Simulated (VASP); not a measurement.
A convergence study with VASP on InN (zinc blende): one setting is varied, all else stays as given below, so the limit is that of these other settings. Each run relaxes cell and ions from the cell shown.

```
InN
1.0
    0.00000     2.49000     2.49000
    2.49000     0.00000     2.49000
    2.49000     2.49000     0.00000
In N
1 1
Direct
  0.00000   0.00000   0.00000
  0.25000   0.25000   0.25000
```

All values below come from PBE GGA, VASP's PBE PAW potentials (set 64) (plane waves; VASP). The tightest run used: 700 eV cut-off, 13×13×13 Γ-centred mesh, Gaussian smearing of 0.050 eV, potentials In_d N.

Q: The settings run are 2×2×2 mesh; 3×3×3 mesh; 4×4×4 mesh; 5×5×5 mesh; 6×6×6 mesh; 7×7×7 mesh; 8×8×8 mesh; 9×9×9 mesh; 10×10×10 mesh; 11×11×11 mesh; 12×12×12 mesh; 13×13×13 mesh. From which on does the relaxed volume stay within 0.1 Å³/atom of the tightest run?

A: From 4×4×4 mesh on: it is off by 0.037 there and by no more than 0.1 in any finer run, while 3×3×3 mesh is off by 0.140.
```json
[
 {"setting": "2×2×2 mesh", "relaxed volume (Å³/atom)": "16.764", "E (eV/atom)": "-4.7196", "irreducible k-points": "3", "difference judged (Å³/atom)": "0.655"},
 {"setting": "3×3×3 mesh", "relaxed volume (Å³/atom)": "16.249", "E (eV/atom)": "-5.2266", "irreducible k-points": "4", "difference judged (Å³/atom)": "0.140"},
 {"setting": "4×4×4 mesh", "relaxed volume (Å³/atom)": "16.145", "E (eV/atom)": "-5.3169", "irreducible k-points": "8", "difference judged (Å³/atom)": "0.037"},
 {"setting": "5×5×5 mesh", "relaxed volume (Å³/atom)": "16.121", "E (eV/atom)": "-5.3367", "irreducible k-points": "10", "difference judged (Å³/atom)": "0.013"},
 {"setting": "6×6×6 mesh", "relaxed volume (Å³/atom)": "16.114", "E (eV/atom)": "-5.3420", "irreducible k-points": "16", "difference judged (Å³/atom)": "0.005"},
 {"setting": "7×7×7 mesh", "relaxed volume (Å³/atom)": "16.112", "E (eV/atom)": "-5.3437", "irreducible k-points": "20", "difference judged (Å³/atom)": "0.003"},
 {"setting": "8×8×8 mesh", "relaxed volume (Å³/atom)": "16.110", "E (eV/atom)": "-5.3443", "irreducible k-points": "29", "difference judged (Å³/atom)": "0.002"},
 {"setting": "9×9×9 mesh", "relaxed volume (Å³/atom)": "16.110", "E (eV/atom)": "-5.3446", "irreducible k-points": "35", "difference judged (Å³/atom)": "0.001"},
 {"setting": "10×10×10 mesh", "relaxed volume (Å³/atom)": "16.109", "E (eV/atom)": "-5.3447", "irreducible k-points": "47", "difference judged (Å³/atom)": "0.000"},
 {"setting": "11×11×11 mesh", "relaxed volume (Å³/atom)": "16.109", "E (eV/atom)": "-5.3448", "irreducible k-points": "56", "difference judged (Å³/atom)": "0.000"},
 {"setting": "12×12×12 mesh", "relaxed volume (Å³/atom)": "16.109", "E (eV/atom)": "-5.3448", "irreducible k-points": "72", "difference judged (Å³/atom)": "0.000"},
 {"setting": "13×13×13 mesh", "relaxed volume (Å³/atom)": "16.109", "E (eV/atom)": "-5.3448", "irreducible k-points": "84", "difference judged (Å³/atom)": "0.000"}
]
```

Left out are rungs that failed or repeat a setting and relaxations that didn't move; long series are thinned to 24 rows.

The compound is InN in the zinc blende structure, a metastable form; wurtzite is the usual one.
